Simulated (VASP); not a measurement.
VASP runs on MoS₂ (atoms displaced from the space group 194 structure) share one base input (PBE GGA, plane waves, VASP's PBE PAW potentials (set 64)) and change the settings named in each case.

INCAR:
```
SYSTEM = MoS2
PREC = Accurate
ENCUT = 300
EDIFF = 1E-6
NELM = 100
ALGO = Normal
LREAL = .FALSE.
LASPH = .TRUE.
ISMEAR = -1
SIGMA = 0.01
GGA = PE
LMAXMIX = 4
LWAVE = .FALSE.
LCHARG = .FALSE.
ISIF = 2
```

**KPOINTS**
```
Automatic mesh
0
Gamma
5 5 1
0 0 0
```

**POSCAR**
```
MoS2
12.30
  0.1284552846  -0.2224910569   0.0000000000
  0.1284552846   0.2224910569   0.0000000000
  0.0000000000   0.0000000000   1.0000000000
Mo S
2 4
Cartesian
  0.1326700309   0.0772620219   0.2537040000
  0.1323519756  -0.0743789828   0.7501690000
  0.1269879398   0.0775410257   0.8748780000
  0.1266556260  -0.0782207359   0.3765590000
  0.1276655415  -0.0735310694   0.1215580000
  0.1244004650   0.0713275180   0.6231320000
```

POTCAR, in this order: Mo_sv S (PBE.64 set). Program: vasp_std.

| change | E(σ→0) (eV/atom) | pressure (GPa) | largest force (eV/Å) |
|---|---|---|---|
| base run | -7.2194 | 3.92 | 2.617 |
| GGA removed, POTCAR Mo_sv S (LDA.64 set) | -8.1074 | (withheld) | (withheld) |
| GGA_COMPAT = .FALSE., LNONCOLLINEAR = .TRUE., LSORBIT = .TRUE., MAGMOM = 0.0 0.0 0.0 0.0 0.0 0.0 0.0 0.0 0.0 0.0 0.0 0.0 0.0 0.0 0.0 0.0 0.0 0.0, program vasp_ncl | -7.2521 | 3.95 | 2.615 |
| KPOINTS 3×3×1 Γ-centred mesh | -7.2184 | 3.86 | 2.760 |
| LDAU = .TRUE., LDAUJ = 0 0, LDAUL = 2 -1, LDAUTYPE = 2, LDAUU = 7.0 0 | -4.4425 | (withheld) | (withheld) |

Task: Some entries are withheld; supply them.

Result: 
- GGA removed, POTCAR Mo_sv S (LDA.64 set), pressure (GPa): -3.66
- GGA removed, POTCAR Mo_sv S (LDA.64 set), largest force (eV/Å): 2.552
- LDAU = .TRUE., LDAUJ = 0 0, LDAUL = 2 -1, LDAUTYPE = 2, LDAUU = 7.0 0, pressure (GPa): 8.72
- LDAU = .TRUE., LDAUJ = 0 0, LDAUL = 2 -1, LDAUTYPE = 2, LDAUU = 7.0 0, largest force (eV/Å): 2.593

Energies of different potentials or functionals have different zeros.  At 300 eV the pressure can carry a Pulay error.

Left out are runs that ran out of time, are held back, or changed the cell or the kind of run, fixed moments of cells without a moment, rows past the twelfth, gaps on odd meshes, pressures of charged cells and columns that move by less than the noise.

The structure is a typed MoS2 crystal. The cell was not relaxed at this level, its atoms were moved at random.
